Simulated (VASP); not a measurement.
# YTe2 (Fm-3m) in VASP: a series of runs

YTe2 is run at these levels: PBEsol; tasks: single point.

All numbers are computed with VASP 6.6.1; they aren't measurements. Logs are shortened: lines on timing, memory, paths and dates and some standing lists are left out, and cuts for length are marked.

## Step 1: The cell of the first run

The structure is cubic, space group Fm-3m (No. 225). The conventional cell has a = 7.190 Å, b = 7.190 Å, c = 7.190 Å, α = 90.00°, β = 90.00°, γ = 90.00°. Y (site symmetry m-3m) has 8 Te at 3.11 Å within 4.1 Å. Te (site symmetry -43m) has 4 Y at 3.11 Å and 6 Te at 3.60 Å within 4.1 Å.

## Step 2: Single point, PBEsol (30.98 Å³/atom)

Input file INCAR:

```
SYSTEM = YTe2
ALGO = Normal
EDIFF = 1E-7
ENCUT = 520
GGA = PS
ISIF = 2
ISMEAR = 0
LASPH = .TRUE.
LCHARG = .FALSE.
LREAL = .FALSE.
LWAVE = .FALSE.
NBANDS = 18
NELM = 60
PREC = Accurate
SIGMA = 0.05
```

Input file KPOINTS:

```
k-points
0
G
  8 8 8
  0 0 0
```

Input file POSCAR:

```
YTe2
1.0
    0.0000000000      3.5951063959      3.5951063959
    3.5951063959      0.0000000000      3.5951063959
    3.5951063959      3.5951063959      0.0000000000
Y Te
1 2
Direct
    0.0000000000      0.0000000000      0.0000000000
    0.2500000000      0.2500000000      0.2500000000
    0.7500000000      0.7500000000      0.7500000000
```

Potentials or basis: VASP PAW PBE potentials, release 64 (Y_sv, Te).

Command:

```bash
> cat potpaw_PBE.64/Y_sv/POTCAR potpaw_PBE.64/Te/POTCAR > POTCAR
> mpirun -np 1 vasp_std > vasp.out
```

OUTCAR:

```text
SYSTEM = YTe2
   EDIFF = 1E-7
   ENCUT = 520
   GGA = PS
   ISIF = 2
   ISMEAR = 0
   LASPH = .TRUE.
   LREAL = .FALSE.
   NELM = 60
   PREC = Accurate

 ion  position               nearest neighbor table
   1  0.000  0.000  0.000-   3 3.11   3 3.11   3 3.11   2 3.11   2 3.11   2 3.11   3 3.11   2 3.11

   2  0.250  0.250  0.250-   1 3.11   1 3.11   1 3.11   1 3.11   3 3.60   3 3.60   3 3.60   3 3.60
                             3 3.60   3 3.60
   3  0.750  0.750  0.750-   1 3.11   1 3.11   1 3.11   1 3.11   2 3.60   2 3.60   2 3.60   2 3.60
                             2 3.60   2 3.60

  LATTYP: Found a face centered cubic cell.
 ALAT       =     7.1902127918

  Lattice vectors:

 A1 = (   0.0000000000,   3.5951063959,   3.5951063959)
 A2 = (   3.5951063959,   0.0000000000,   3.5951063959)
 A3 = (   3.5951063959,   3.5951063959,   0.0000000000)

Analysis of symmetry for initial positions (statically):
=====================================================================
 Subroutine PRICEL returns:
 Original cell was already a primitive cell.

 Routine SETGRP: Setting up the symmetry group for a
 face centered cubic supercell.

 Subroutine GETGRP returns: Found 48 space group operations
 (whereof 48 operations were pure point group operations)
 out of a pool of 48 trial point group operations.

The static configuration has the point symmetry O_h .

Analysis of symmetry for dynamics (positions and initial velocities):
=====================================================================
 Subroutine PRICEL returns:
 Original cell was already a primitive cell.

 Routine SETGRP: Setting up the symmetry group for a
 face centered cubic supercell.

 Subroutine GETGRP returns: Found 48 space group operations
 (whereof 48 operations were pure point group operations)
 out of a pool of 48 trial point group operations.

The dynamic configuration has the point symmetry O_h .

 Subroutine INISYM returns: Found 48 space group operations
 (whereof 48 operations are pure point group operations),
 and found     1 'primitive' translations

----------------------------------------------------------------------------------------

                                     Primitive cell

  volume of cell :      92.9320

  direct lattice vectors                    reciprocal lattice vectors
     0.000000000  3.595106396  3.595106396    -0.139077942  0.139077942  0.139077942
     3.595106396  0.000000000  3.595106396     0.139077942 -0.139077942  0.139077942
     3.595106396  3.595106396  0.000000000     0.139077942  0.139077942 -0.139077942

  length of vectors
     5.084248223  5.084248223  5.084248223     0.240890062  0.240890062  0.240890062

  position of ions in fractional coordinates (direct lattice)
     0.000000000  0.000000000  0.000000000
     0.250000000  0.250000000  0.250000000
     0.750000000  0.750000000  0.750000000

  ion indices of the primitive-cell ions
   primitive index   ion index
                 1           1
                 2           2
                 3           3

----------------------------------------------------------------------------------------

 KPOINTS: k-points

Automatic generation of k-mesh.
 Grid dimensions read from file:
 generate k-points for:    8    8    8

 Generating k-lattice:

  Cartesian coordinates                     Fractional coordinates (reciprocal lattice)
    -0.017384743  0.017384743  0.017384743     0.125000000  0.000000000  0.000000000
     0.017384743 -0.017384743  0.017384743     0.000000000  0.125000000  0.000000000
     0.017384743  0.017384743 -0.017384743     0.000000000  0.000000000  0.125000000

  Length of vectors
     0.030111258  0.030111258  0.030111258

  Shift w.r.t. Gamma in fractional coordinates (k-lattice)
     0.000000000  0.000000000  0.000000000

 Subroutine IBZKPT returns following result:
 ===========================================

 Found     29 irreducible k-points:

 Following reciprocal coordinates:
            Coordinates               Weight
  0.000000  0.000000  0.000000      1.000000
  0.125000  0.000000  0.000000      8.000000
  0.250000  0.000000  0.000000      8.000000
  0.375000  0.000000  0.000000      8.000000
  0.500000  0.000000  0.000000      4.000000
  0.125000  0.125000  0.000000      6.000000
[... 16 lines left out ...]
  0.500000  0.250000  0.125000     48.000000
 -0.375000  0.250000  0.125000     24.000000
 [... further k-points ...]
   k-points           NKPTS =     29   k-points in BZ     NKDIM =     29   number of bands    NBANDS=     18
   number of dos      NEDOS =    301   number of ions     NIONS =      3
   total plane-waves  NPLWV =  64000
   dimension x,y,z NGX =    40 NGY =   40 NGZ =   40
   dimension x,y,z NGXF=    80 NGYF=   80 NGZF=   80
   ions per type =               1   2
   NGX,Y,Z   is equivalent  to a cutoff of  13.08, 13.08, 13.08 a.u.
   NGXF,Y,Z  is equivalent  to a cutoff of  26.16, 26.16, 26.16 a.u.
 SYSTEM =  YTe2
   PREC   = accura    normal or accurate (medium, high low for compatibility)
   ISTART =      0    job   : 0-new  1-cont  2-samecut
   ICHARG =      2    charge: 1-file 2-atom 10-const
   ISPIN  =      1    spin polarized calculation?
   LNONCOLLINEAR =      F non collinear calculations
   LSORBIT =      F    spin-orbit coupling
   LASPH  =      T    aspherical Exc in radial PAW
   ENCUT  =  520.0 eV  38.22 Ry    6.18 a.u.   9.45  9.45  9.45*2*pi/ulx,y,z
   NELM   =     60;   NELMIN=  2; NELMDL= -5     # of ELM steps
   EDIFF  = 0.1E-06   stopping-criterion for ELM
   LREAL  =      F    real-space projection
   EDIFFG = 0.1E-05   stopping-criterion for IOM
   NSW    =      0    number of steps for IOM
   IBRION =     -1    ionic relax: 0-MD 1-quasi-New 2-CG
   NFREE  =      0    steps in history (QN), initial steepest desc. (CG)
   ISIF   =      2    stress and relaxation
   ISYM   =      2    0-nonsym 1-usesym 2-fastsym
   POTIM  = 0.5000    time-step for ionic-motion
   TEBEG  =    0.0;   TEEND  =   0.0 temperature during run
   PSTRESS=    0.0 pullay stress
   NELECT =      23.0000    total number of electrons
   NUPDOWN=      -1.0000    fix difference up-down
   EMIN   =  10.00;   EMAX   =-10.00  energy-range for DOS
   EFERMI =   0.00;   METHOD = LEGACY
   ISMEAR =     0;   SIGMA  =   0.05  broadening in eV -4-tet -1-fermi 0-gaus
   EFERMI_NEDOS =   21; number of points for ismear=-14 and -15
   IALGO  =     38    algorithm
   IMIX   =      4    mixing-type and parameters
     AMIX     =   0.40;   BMIX     =  1.00
     AMIX_MAG =   1.60;   BMIX_MAG =  1.00
  volume/ion in A,a.u.               =      30.98       209.05
  Fermi-wavevector in a.u.,A,eV,Ry     =   1.027848  1.942352 14.374176  1.056472
  Thomas-Fermi vector in A             =   2.161814
   LORBIT       =      0    0 simple, 1 ext, 2 COOP (PROOUT), +10 PAW based schemes
   GGA     = PS    functional components
   LHFCALC =     F    Hartree Fock is set to
   AEXX    =    0.0000 exact exchange contribution
   IVDW    =     0    specifies the selected vdW correction
   LEPSILON=     F    determine dielectric tensor
   LRPA    =     F    only Hartree local field effects (RPA)
 non-spin polarized calculation
 Gauss-broadening in eV      SIGMA  =   0.05
  energy-cutoff  :      520.00
  volume of cell :       92.93
 maximum number of plane-waves:      2541
 NGX is ok and might be reduce to    40
   NGX = 19   NGY = 19   NGZ = 19

 number of electron      23.0000000 magnetization

 Free energy of the ion-electron system (eV)
  ---------------------------------------------------
  ext. energy  EPLUGINS =         0.00000000
  ---------------------------------------------------
  free energy    TOTEN  =       -16.77614889 eV

  energy without entropy =      -16.77548320  energy(sigma->0) =      -16.77581605

 E-fermi :   5.1763     XC(G=0):  -9.5121

 val. band max:        5.0947303968   @ k =   0.5000   0.2500   0.0000
 cond. band min:       5.2165835174   @ k =   0.2500   0.2500   0.0000
 fundamental gap:      0.1218531206
 Fermi energy:         5.1763397418

 k-point     1 :       0.0000    0.0000    0.0000
  band No.  band energies     occupation
      1     -37.3459      2.00000
      2     -17.3849      2.00000
      3     -17.3849      2.00000
      4     -17.3849      2.00000
      5      -6.8535      2.00000
      6      -3.9797      2.00000
[... 10 lines left out ...]
     17       9.3439      0.00000
     18       9.5000      0.00000

 k-point     2 :       0.1250    0.0000    0.0000
  band No.  band energies     occupation
      1     -37.3457      2.00000
      2     -17.3907      2.00000
      3     -17.3856      2.00000
      4     -17.3856      2.00000
      5      -6.7474      2.00000
      6      -4.1465      2.00000
[... 10 lines left out ...]
     17       9.3485      0.00000
     18      10.0987      0.00000

 k-point     3 :       0.2500    0.0000    0.0000
  band No.  band energies     occupation
      1     -37.3454      2.00000
      2     -17.4046      2.00000
      3     -17.3874      2.00000
      4     -17.3874      2.00000
      5      -6.4525      2.00000
      6      -4.5429      2.00000
[... 10 lines left out ...]
     17       9.6893      0.00000
     18      11.1466      0.00000

 k-point     4 :       0.3750    0.0000    0.0000
  band No.  band energies     occupation
      1     -37.3451      2.00000
      2     -17.4184      2.00000
      3     -17.3891      2.00000
      4     -17.3891      2.00000
      5      -6.0353      2.00000
      6      -5.0112      2.00000
[... 375 lines left out ...]
      4     -17.3895      2.00000
      5      -6.2190      2.00000
      6      -4.7485      2.00000
[... 10 lines left out ...]
     17      10.2792      0.00000
     18      10.4388      0.00000

 k-point    23 :       0.5000    0.2500    0.1250
  band No.  band energies     occupation
      1     -37.3449      2.00000
      2     -17.4160      2.00000
      3     -17.3988      2.00000
      4     -17.3915      2.00000
      5      -5.8556      2.00000
      6      -5.0816      2.00000
[... 10 lines left out ...]
     17       9.9653      0.00000
     18      10.8265      0.00000

 k-point    24 :      -0.3750    0.2500    0.1250
  band No.  band energies     occupation
      1     -37.3448      2.00000
      2     -17.4188      2.00000
      3     -17.4008      2.00000
      4     -17.3924      2.00000
      5      -5.5372      2.00000
      6      -5.3780      2.00000
[... 10 lines left out ...]
     17       9.8647      0.00000
     18      11.0286      0.00000

 [... further k-points ...]

------------------------ aborting loop because EDIFF is reached ----------------------------------------

  FORCE on cell =-STRESS in cart. coord.  units (eV):
  Direction    XX          YY          ZZ          XY          YZ          ZX
  --------------------------------------------------------------------------------------
  -------------------------------------------------------------------------------------
  Total        1.3859255      1.3859255      1.3859255     -0.0000000      0.0000000     -0.0000000
  in kB       23.8937998     23.8937998     23.8937998     -0.0000000      0.0000000     -0.0000000
  external PRESSURE =      23.8937998 kB  Pullay stress =       0.0000000 kB

 VOLUME and BASIS-vectors are now :
 -----------------------------------------------------------------------------
  energy-cutoff  :      520.00
  volume of cell :       92.93
      direct lattice vectors                 reciprocal lattice vectors
     0.000000000  3.595106396  3.595106396    -0.139077942  0.139077942  0.139077942
     3.595106396  0.000000000  3.595106396     0.139077942 -0.139077942  0.139077942
     3.595106396  3.595106396  0.000000000     0.139077942  0.139077942 -0.139077942

 POSITION                                       TOTAL-FORCE (eV/Angst)
 -----------------------------------------------------------------------------------
      0.00000      0.00000      0.00000        -0.000000     -0.000000     -0.000000
      1.79755      1.79755      1.79755        -0.000000      0.000000     -0.000000
      5.39266      5.39266      5.39266         0.000000     -0.000000      0.000000
 -----------------------------------------------------------------------------------
    total drift:                               -0.000000      0.000000      0.000000

  FREE ENERGIE OF THE ION-ELECTRON SYSTEM (eV)
  ---------------------------------------------------
  free  energy   TOTEN  =       -16.7761488901 eV

  energy  without entropy=      -16.7754832010  energy(sigma->0) =      -16.77581605
```

It took 34 s on 1 thread of Intel Xeon 6975P-C (Granite Rapids), shared host; peak memory 0.26 GiB.

What came out:

| Item | Value |
| --- | --- |
| Free energy | -16.7761 eV |
| Pressure | 2.4 GPa |
| Band gap on the k mesh | zero (an odd number of electrons rules out a gap without spin polarisation) |

Caveat: the PAW data sets were made with another functional, which shifts forces and pressure a little; spin-orbit coupling is left out, which moves the levels of the heavy elements; an odd number of electrons without spin polarisation forces a metal; a magnetic or distorted state may lie lower.

## Step 3: Single point, PBEsol (31.62 Å³/atom)

This run uses another cell than the first one, of 31.62 Å³/atom.

Input file INCAR:

```
SYSTEM = YTe2
PREC = Accurate
ENCUT = 520
EDIFF = 1E-6
ISMEAR = 0
SIGMA = 0.05
LREAL = .FALSE.
LASPH = .TRUE.
NELM = 100
ALGO = Normal
ISIF = 2
LWAVE = .FALSE.
LCHARG = .TRUE.
GGA = PS
LELF = .TRUE.
LVHAR = .TRUE.
NBANDS = 18
```

Input file KPOINTS:

```
regular mesh
0
G
  8 8 8
  0 0 0
```

Input file POSCAR:

```
YTe2
1.0
    0.0000000000      3.6199010166      3.6199010166
    3.6199010166      0.0000000000      3.6199010166
    3.6199010166      3.6199010166      0.0000000000
Y Te
1 2
Direct
    0.0000000000      0.0000000000      0.0000000000
    0.2500000000      0.2500000000      0.2500000000
    0.7500000000      0.7500000000      0.7500000000
```

Potentials or basis: VASP PAW PBE potentials, release 64 (Y_sv, Te).

Command:

```bash
> cat potpaw_PBE.64/Y_sv/POTCAR potpaw_PBE.64/Te/POTCAR > POTCAR
> mpirun -np 1 vasp_std > vasp.out
```

Wall time 32 s (1 thread of Intel Xeon 6975P-C (Granite Rapids), shared host); peak memory 0.27 GiB.

It converged, with:

```
Free energy            : -16.7975 eV
Pressure               : 1.2 GPa
Band gap on the k mesh : zero (an odd number of electrons rules out a gap without spin polarisation)
```

Levels at points of the mesh, in eV from the Fermi level:
| k point | band 9 | band 10 | band 11 | band 12 | band 13 | band 14 |
| --- | --- | --- | --- | --- | --- | --- |
| (0.00, 0.00, 0.00) | -3.52 | 0.18 | 0.18 | 0.18 | 1.50 | 1.50 |
| (0.50, 0.00, 0.00) | -2.39 | -1.88 | -1.71 | -1.71 | 1.96 | 1.96 |
| (0.50, 0.50, 0.00) | -3.34 | -0.40 | -0.40 | 0.98 | 1.49 | 2.45 |

Caveat: the PAW data sets were made with another functional, which shifts forces and pressure a little; spin-orbit coupling is left out, which moves the levels of the heavy elements; an odd number of electrons without spin polarisation forces a metal; a magnetic or distorted state may lie lower.

## Step 4: Single point, PBEsol (32.42 Å³/atom)

This run uses another cell than the first one, of 32.42 Å³/atom.

Input file INCAR:

```
  PREC = Accurate
  ENCUT = 520
  EDIFF = 1E-6
  ISMEAR = 0
  SIGMA = 0.05
  LREAL = F
  LASPH = T
  NELM = 80
  ALGO = Normal
  ISIF = 2
  LWAVE = F
  LCHARG = F
  GGA = PS
  NBANDS = 18
```

Input file KPOINTS:

```
Automatic mesh
0
Gamma
  8 8 8
```

Input file POSCAR:

```
YTe2
1.0
    0.0000000000      3.6499438932      3.6499438932
    3.6499438932      0.0000000000      3.6499438932
    3.6499438932      3.6499438932      0.0000000000
Y Te
1 2
Direct
    0.0000000000      0.0000000000      0.0000000000
    0.2500000000      0.2500000000      0.2500000000
    0.7500000000      0.7500000000      0.7500000000
```

Command:

```bash
> cat potpaw_PBE.64/Y_sv/POTCAR potpaw_PBE.64/Te/POTCAR > POTCAR
> mpirun -np 1 vasp_std > vasp.out
```

It took 33 s on 1 thread of Intel Xeon 6975P-C (Granite Rapids), shared host; peak memory 0.26 GiB.

Results (log left out):

| Item | Value |
| --- | --- |
| Free energy | -16.8045 eV |
| Pressure | -0.2 GPa |
| Band gap on the k mesh | zero (an odd number of electrons rules out a gap without spin polarisation) |

Levels at points of the mesh, in eV from the Fermi level:
| k point | band 8 | band 9 | band 10 | band 11 | band 12 | band 13 | band 14 | band 15 |
| --- | --- | --- | --- | --- | --- | --- | --- | --- |
| (0.00, 0.00, 0.00) | -3.40 | -3.40 | 0.18 | 0.18 | 0.18 | 1.54 | 1.54 | 4.08 |
| (0.50, 0.00, 0.00) | -2.63 | -2.35 | -1.83 | -1.66 | -1.66 | 1.98 | 1.98 | 3.26 |
| (0.50, 0.50, 0.00) | -3.24 | -3.24 | -0.37 | -0.37 | 1.03 | 1.44 | 2.45 | 3.36 |

Caveat: the PAW data sets were made with another functional, which shifts forces and pressure a little; spin-orbit coupling is left out, which moves the levels of the heavy elements; an odd number of electrons without spin polarisation forces a metal; a magnetic or distorted state may lie lower.

## Step 5: Summary

```csv
cell,gap on the mesh (eV),pressure (GPa)
"a = 5.084 Å, angles 60.0°, 3 atoms",none,2.4
"a = 5.119 Å, angles 60.0°, 3 atoms",none,1.2
"a = 5.162 Å, angles 60.0°, 3 atoms",none,-0.2
```

Alike in all rows: task single point; level PBEsol; potentials or basis VASP PAW PBE potentials, release 64 (Y_sv, Te); no spin polarisation; k mesh 8 × 8 × 8; cutoff (eV) 520; smearing gaussian 0.05 eV.

Caveats: the PAW data sets were made with another functional, which shifts forces and pressure a little; spin-orbit coupling is left out, which moves the levels of the heavy elements; an odd number of electrons without spin polarisation forces a metal; a magnetic or distorted state may lie lower.

Absolute energies hang on the potentials; compare differences alone.

The gap in the log of VASP goes by the Fermi energy; the results here count the filled bands.